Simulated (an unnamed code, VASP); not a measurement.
# As: VASP beside the unnamed code

Wanted: the spread between two codes on one cell, functional and k mesh. The cell is taken from a series of runs on this material, whose earlier steps may have relaxed, scaled, displaced or heated it; both programs get it as it stands.

Method: plane waves, with VASP 6.6.1 beside it; HSE06, in the unnamed code.

## Step 1: Set-up

The cell holds 4 atoms: 4 As. Cell: a = 3.614 Å, b = 3.614 Å, c = 34.100 Å, α = 90.0°, β = 90.0°, γ = 120.0°. Vacuum lies along c.

## Step 2: unnamed code: G0W0 gap, HSE06

The unnamed code runs on its PAW soft_1 files.

Quasiparticle shifts depend on high empty states and on the cores, so they are the hardest test of two PAW sets.

File input.yaml:

```yaml
crystal:
  lattice:
    - [3.6140216397, 0.0, 0.0]
    - [-1.8070108198, 3.1298345498, 0.0]
    - [0.0, 0.0, 34.1]
  atoms:
    - { symbol: As, position: [0.3333333333, 0.6666666667, 0.4605382357] }
    - { symbol: As, position: [0.6666666667, 0.3333333333, 0.4201710898] }
    - { symbol: As, position: [0.3333333333, 0.6666666667, 0.5798289102] }
    - { symbol: As, position: [0.0, 0.0, 0.5393127321] }
  periodic: [true, true, false]
kpoints:
  mp_grid: { grid: [6, 6, 1] }
hamiltonian:
  xc: hse06
  pseudopotentials: { kind: paw, paw: { folder: soft_1 } }
scf:
  occupations: { method: fixed }
gw:
  n_empty_bands: 264
  ecut_chi: 45
  qp_bands: [v2, c2]
  qp_kpoints: band_edges
  screening: { model: contour_deformation }
```

Run with:

```bash
> dft run input.yaml --threads 4 --pin off --max-ram 17510MiB --backend cpu --events-out ev --progress --plain --runs-dir out
```

Numbers of over 12 decimals in the logs are rounded to 6 here.

The log of the run:

```text
Engine: dft, aarch64-unknown-linux-gnu
Pseudopotentials: kind: paw
Pseudopotential: As, paw, valence charge 15, recommended cutoff 420 eV (normal), soft_1/As.paw
Functional definition: HSE06
  parameter a = 0.25
  parameter omega = 0.11/bohr
  exchange = pbe_x - a*pbe_x_sr(omega) + a*exact_x_sr(omega)
  correlation = pbe_c
davidson cushion auto → on  (no smearing: the cushion is to keep the highest requested band from converging to the state above it; pin scf.eigensolver.cushion to override)
Crystal: 4 atoms, lattice volume = 385.715 Å³
Basis set: ecut = 420 eV, 7433 PW (Γ)
Bands: 36, of which v1, the nominal top of the filled ones, is band 30 counted from 1 (29 counted from 0)
Symmetry: 6 space group operations
Space group: P3m1 (ITA 156), of the structure as read, at distance tolerance 7.3e-5 Å
k-points: 7 of 36 (time reversal used)
Non-local potential: As, projectors of the file, l = 0: 2, l = 1: 2, l = 2: 3, l = 3: 1
PAW form: soft (Blöchl's): semilocal exchange-correlation on the pseudo side does not see the compensation charge
PAW frozen core: As, regenerated for the run's functional, and the local potential with it (the file was generated under x = pbe(κ = 0.804, μ = 0.219515), c = pbe(β = 0.066725))
PAW one-centre angular grid: As, 590 points (default); XC on 64 Gauss nodes
Initial density: superposition of atomic densities (neutral atoms: chi_scale 0, normalization atom)
Initial wavefunctions: pseudopotential atomic-orbital guess
Functional: x = pbe(κ = 0.804, μ = 0.219515), c = pbe(β = 0.066725), warm-up for x = pbe(κ = 0.804, μ = 0.219515) + 0.25 (exact − pbe) at short range (hse, ω = 0.207870 Å⁻¹), c = pbe(β = 0.066725); HSE06 as pw.x's `hse` composes it (authors' and Libxc's form: `xc: wpbeh`)
iter 1 solved again at ethr=7.19e-4 eV; its pass at ethr=1.00e-1 eV (dr2=4.32e-1 eV) is discarded
SCF iter   1: F=—  HF=-19424.535335 eV  |F-HF|=—  |Δ(HF+E_count)|=         —  Δρ=1.32e-2  dr2=5.39e-1  ethr=7.19e-4  ⟨swp⟩=6.0  Hψ=1550  notcnv=0
preconditioner: auto → none  [insulator: Δε(μ)=0.676 eV  Ē_g=8.922 eV  n_scr=20 (ndim 8)  ℏωp=8.5 eV  f_vac=0.726]
SCF iter   2: F=—  HF=-19424.510369 eV  |F-HF|=—  |Δ(HF+E_count)|=   2.50e-2  Δρ=6.71e-3  dr2=5.25e-1  ethr=7.19e-4  ⟨swp⟩=3.9  Hψ=612  notcnv=0
SCF iter   3: F=—  HF=-19425.486069 eV  |F-HF|=—  |Δ(HF+E_count)|=   9.76e-1  Δρ=1.24e-2  dr2=1.66e1  ethr=7.19e-4  ⟨swp⟩=6.4  Hψ=690  notcnv=0  defer=3  recentre
SCF iter   4: F=—  HF=-19424.509083 eV  |F-HF|=—  |Δ(HF+E_count)|=   9.77e-1  Δρ=3.04e-3  dr2=4.32e-1  ethr=7.19e-4  ⟨swp⟩=4.7  Hψ=675  notcnv=0
iter 5 solved again at ethr=3.18e-5 eV; its pass at ethr=7.19e-4 eV (dr2=1.91e-2 eV) is discarded
SCF iter   5: F=—  HF=-19424.471685 eV  |F-HF|=—  |Δ(HF+E_count)|=   3.74e-2  Δρ=1.42e-3  dr2=1.88e-2  ethr=3.18e-5  ⟨swp⟩=4.0  Hψ=1200  notcnv=0  defer=1
SCF iter   6: F=—  HF=-19424.471623 eV  |F-HF|=—  |Δ(HF+E_count)|=   6.22e-5  Δρ=6.10e-4  dr2=8.31e-3  ethr=3.14e-5  ⟨swp⟩=3.9  Hψ=636  notcnv=0
SCF iter   7: F=—  HF=-19424.470504 eV  |F-HF|=—  |Δ(HF+E_count)|=   1.12e-3  Δρ=3.30e-4  dr2=4.85e-3  ethr=1.38e-5  ⟨swp⟩=2.9  Hψ=568  notcnv=0
SCF iter   8: F=—  HF=-19424.469996 eV  |F-HF|=—  |Δ(HF+E_count)|=   5.08e-4  Δρ=1.26e-4  dr2=4.85e-4  ethr=8.09e-6  ⟨swp⟩=3.0  Hψ=568  notcnv=0
[...]
SCF 1 stopped early in 9 iterations: F = -19424.469941 eV  dr2 = 7.17e-6
  greatest PAW one-centre occupation: 0.999 electrons in one spin orbital (limit 2), on the As atom at site 0 (counted from 0), in its partial waves of l = 2
Initial density: handed on by an earlier stage of this run
Initial wavefunctions: those handed on with the density
Functional: x = pbe(κ = 0.804, μ = 0.219515) + 0.25 (exact − pbe) at short range (hse, ω = 0.207870 Å⁻¹), c = pbe(β = 0.066725); HSE06 as pw.x's `hse` composes it (authors' and Libxc's form: `xc: wpbeh`)
Exchange kernel: α = 0.2500, screened, ω = 0.2079 Å⁻¹, Wigner–Seitz truncation, v(0) = 1046.3325 eV·Å³, q-mesh 6×6×1, nearest image of the exchange supercell L = 21.68 Å, pair-density grid 15×15×135, without the augmentation charges, whose exchange is taken in its separable form by FFT convolution over the k-point mesh (sized by the pseudopotential files, 24×24×240 at the most), smooth part of the exact exchange by density-matrix convolution
Frozen-core exchange: fock
[...]
preconditioner: auto → none  [insulator: Δε(μ)=1.054 eV  Ē_g=10.124 eV  n_scr=20 (ndim 8)  ℏωp=8.5 eV  f_vac=0.731]
[...]
SCF iter   5: F=—  HF=-19428.917586 eV  |F-HF|=—  |Δ(HF+E_count)|=   2.27e-4  Δρ=1.00e-4  dr2=1.62e-4  ethr=1.20e-7  ⟨swp⟩=4.3  Hψ=977  notcnv=0
SCF iter   6: F=—  HF=-19428.917541 eV  |F-HF|=—  |Δ(HF+E_count)|=   4.57e-5  Δρ=2.29e-5  dr2=4.09e-5  ethr=1.20e-7  ⟨swp⟩=3.4  Hψ=662  notcnv=0
SCF iter   7: F=—  HF=-19428.917803 eV  |F-HF|=—  |Δ(HF+E_count)|=   2.62e-4  Δρ=5.59e-5  dr2=2.59e-5  ethr=8.39e-9  ⟨swp⟩=5.6  Hψ=1089  notcnv=0
SCF iter   8: F=-19428.917792 eV  HF=-19428.917798 eV  |F-HF|=5.68e-6  |Δ(HF+E_count)|=   4.78e-6  Δρ=9.69e-6  dr2=6.89e-6  ethr=8.39e-9  ⟨swp⟩=3.1  Hψ=661  notcnv=0
SCF 2 stopped early in 8 iterations: F = -19428.917792 eV  dr2 = 6.89e-6
hybrid outer 1: dexx = +1.833e-2 eV, tail = 1.90e-4 eV
[...]
preconditioner: auto → none  [insulator: Δε(μ)=1.063 eV  Ē_g=10.143 eV  n_scr=20 (ndim 8)  ℏωp=8.5 eV  f_vac=0.731]
SCF iter   2: F=—  HF=-19428.918864 eV  |F-HF|=—  |Δ(HF+E_count)|=   6.37e-6  Δρ=1.41e-5  dr2=6.80e-7  ethr=4.33e-9  ⟨swp⟩=4.3  Hψ=1066  notcnv=0
SCF iter   3: F=—  HF=-19428.918864 eV  |F-HF|=—  |Δ(HF+E_count)|=   2.77e-7  Δρ=3.82e-6  dr2=1.02e-6  ethr=6.28e-10  ⟨swp⟩=3.9  Hψ=823  notcnv=0
SCF iter   4: F=—  HF=-19428.918864 eV  |F-HF|=—  |Δ(HF+E_count)|=   3.51e-8  Δρ=3.13e-6  dr2=5.83e-7  ethr=6.28e-10  ⟨swp⟩=3.3  Hψ=626  notcnv=0
SCF iter   5: F=—  HF=-19428.918866 eV  |F-HF|=—  |Δ(HF+E_count)|=   1.70e-6  Δρ=3.86e-6  dr2=1.51e-7  ethr=4.74e-10  ⟨swp⟩=4.9  Hψ=783  notcnv=0
SCF iter   6: F=-19428.918866 eV  HF=-19428.918866 eV  |F-HF|=1.38e-8  |Δ(HF+E_count)|=   2.78e-8  Δρ=1.69e-6  dr2=2.24e-8  ethr=2.10e-10  ⟨swp⟩=3.0  Hψ=594  notcnv=0
SCF 3 converged in 6 iterations: F = -19428.918866 eV  dr2 = 2.24e-8
hybrid outer 2: dexx = +2.377e-6 eV, tail = 1.30e-7 eV, Δε = 4.64e-3 eV (about 2.08e-4 eV left of the loop's levels)
NSCF: frozen V_eff on 7 k-points
Exchange-term sweep: 0 of 7 (spin, k) points
Exchange-term sweep: 1 of 7 (spin, k) points
Exchange-term sweep: 2 of 7 (spin, k) points
Exchange-term sweep: 3 of 7 (spin, k) points
Exchange-term sweep: 4 of 7 (spin, k) points
Exchange-term sweep: 5 of 7 (spin, k) points
Exchange-term sweep: 6 of 7 (spin, k) points
Exchange-term sweep: 7 of 7 (spin, k) points
G₀W₀ screening: q 1/7
[... further progress lines ...]
hybrid SCF converged: 2 outer / 14 inner (+9 warm-up), last move |dexx| = 2.38e-6 eV, tail = 1.30e-7 eV
Stability not checked: this state was not tested for a lower state beside it, because the functional holds exact exchange (a hybrid, or Hartree-Fock), whose exchange loop this test does not read (fock_operator; see scf.lower_state_search)
Free energy (F): -19428.918866 eV
Frozen-core exchange: fock
Harris-Foulkes:  -19428.918866 eV  (|F-HF|=1.38e-8)
Internal energy: -19428.918866 eV  (E = F + TS)
E sigma→0 (E₀):  -19428.918866 eV
Fermi energy:    -5.040714 eV
--- Per-component energies (eV) ---
  E_band       = -2010.103320
  E_kinetic    = 382.387857
  E_local      = -181189.513420  (includes V_loc(G=0)·N_el)
  E_nonlocal   = -1578.401450
  E_hartree    = 90643.488077
  E_xc         = -226.943997
  E_vxc        = -235.383357  (∫ρ·V_xc dr)
  E_exx        = -243.991203  (= α·E_x^exact, valence–valence)
  E_paw        = -7859.606983  (= ΣΔE_a)
  E_vpaw       = -188.207857  (= ΣTr[D̂ρ^β])
  E_aug_tail   = -0.000028  (compensation charges beyond the density's cutoff)
  E_ewald      = 80646.703226
  E_core_change = -3.040946  (= ΣΔE_core)
  E_smearing   = -0.000000  (= −TS)
  E_closure    = 0.000000  (closes the sum)
  Σ components = -19428.918866   (vs F -19428.918866, Δ=-3.64e-12)
--- Band table (eV; the first three rows and the last of 7) ---
  k-point 0: bands = [... 26 lower, -6.0412, -5.8116, -5.8116, -5.0407, -3.2924, -2.2145]
  k-point 1: bands = [... 26 lower, -6.8501, -6.7920, -6.4875, -5.0678, -2.9580, -2.6186]
  k-point 2: bands = [... 26 lower, -7.7780, -7.4324, -7.0072, -6.4210, -3.9780, -2.8284]
  k-point 6: bands = [... 26 lower, -8.8706, -8.2373, -8.0029, -7.3563, -3.4698, -3.0351]
  the weakly bound empty levels are not read free of the cell's end (exact_exchange)
  guard bands above this table: 4 of the run's 36 bands. The solve was not asked for them (output.publish_guard_bands: true or output.eigenvalues: true publishes all)
--- G₀W₀: contour deformation, 7 samples at zero and on the imaginary axis and 2 off it, 36 q-points, 264 empty bands' worth ---
  eigenvalues of the whole cell's RPA ε∞ on this k-mesh (on a slab, of 1 + 4πα/V) = 1.2159, 4.1618, 4.1618; static W/v taken at q = 0 is 0.431460
  gw.qp_kpoints: band_edges: 5 of 7 stored k-points solved, in 1 pass; an edge of the gap read off the rows below is read off those points alone
    valence top: of the k-points left out ik 4 came nearest to being solved in a further pass, in band 30 (counted from 1, as in the quasiparticle table): it holds the edge there only if its correction is more favourable than any solved in that band by at least 0.702 eV; those differ by 0.095 eV
    conduction bottom: of the k-points left out ik 5 came nearest to being solved in a further pass, in band 31 (counted from 1, as in the quasiparticle table): it holds the edge there only if its correction is more favourable than any solved in that band by at least 1.098 eV; those differ by 0.268 eV
    ik  band        ε_KS         Σx   Σc(E_QP)       V_xc       Z   E_QP_lin       E_QP  E_QP is
     0    29     -5.8116   -16.3060     1.2381   -15.2374  0.7703    -5.6427    -5.6422  root
     0    30     -5.0407   -13.9654     0.7058   -13.2942  0.7723    -5.0061    -5.0060  root
     0    31     -3.2924   -10.1983    -3.1373   -13.9064  0.7815    -2.7154    -2.7216  root
     0    32     -2.2145   -10.2072    -3.3055   -14.0717  0.7705    -1.6482    -1.6555  root
     1    29     -6.4875   -16.1666     1.3939   -14.9287  0.7644    -6.3319    -6.3314  root
     1    30     -5.0678   -14.9670     0.9330   -14.1249  0.7692    -4.9770    -4.9768  root
     1    31     -2.9580    -9.1541    -3.1524   -12.7748  0.7725    -2.4848    -2.4897  root
     1    32     -2.6186    -8.8438    -3.1339   -12.4164  0.7703    -2.1774    -2.1799  root
     2    29     -7.0072   -15.1673     1.6097   -13.6267  0.7471    -6.9382    -6.9381  root
     2    30     -6.4210   -15.2601     1.4286   -13.9159  0.7545    -6.3367    -6.3365  root
     2    31     -3.9780    -8.5136    -2.9195   -11.8190  0.7794    -3.5894    -3.5920  root
     2    32     -2.8284    -8.4472    -3.2250   -12.0591  0.7722    -2.4379    -2.4416  root
     3    29     -7.7471   -15.1939     1.8145   -13.4538  0.7331    -7.6731    -7.6727  root
     3    30     -7.1560   -15.2278     1.6110   -13.6986  0.7461    -7.0744    -7.0742  root
     3    31     -3.5621    -8.6100    -3.0808   -12.0878  0.7769    -3.1622    -3.1652  root
     3    32     -3.3057    -8.1263    -3.1487   -11.6280  0.7762    -2.9501    -2.9528  root
     6    29     -8.0029   -15.6477     2.0421   -13.7097  0.7350    -7.8998    -7.8988  root
     6    30     -7.3563   -15.8480     1.7964   -14.1812  0.7416    -7.2273    -7.2268  root
     6    31     -3.4698    -7.5318    -3.0300   -10.8648  0.7731    -3.1650    -3.1668  root
     6    32     -3.0351    -7.8592    -3.1120   -11.3185  0.7706    -2.6869    -2.6878  root
```

Run time: 8.2 min. Hardware: 4 threads of Arm Neoverse V1, shared host; peak memory 5 GiB.

In the SCF lines HF is the Harris–Foulkes energy and dr2 the Hartree energy of the density residual, in eV; the loop may stop once dr2 is under the threshold and the program's other checks hold. Hψ counts applications of the Hamiltonian.

(Continued in part 2 of 2.)

[Lines on the potential files, build, host, timing and source positions are cut from VASP's logs without a mark.]

[Logs are printed without paths, hosts, clocks, repeated set-up lines and the standing remarks that a program may print on its own settings, such as how far it seeks lower states.]

[Hosts, paths, dates, database ids (printed as entryN), source tags and the programs' standing remarks are cut or masked in the printed files.]

[VASP runs that did not converge can be left out without a line of their own.]
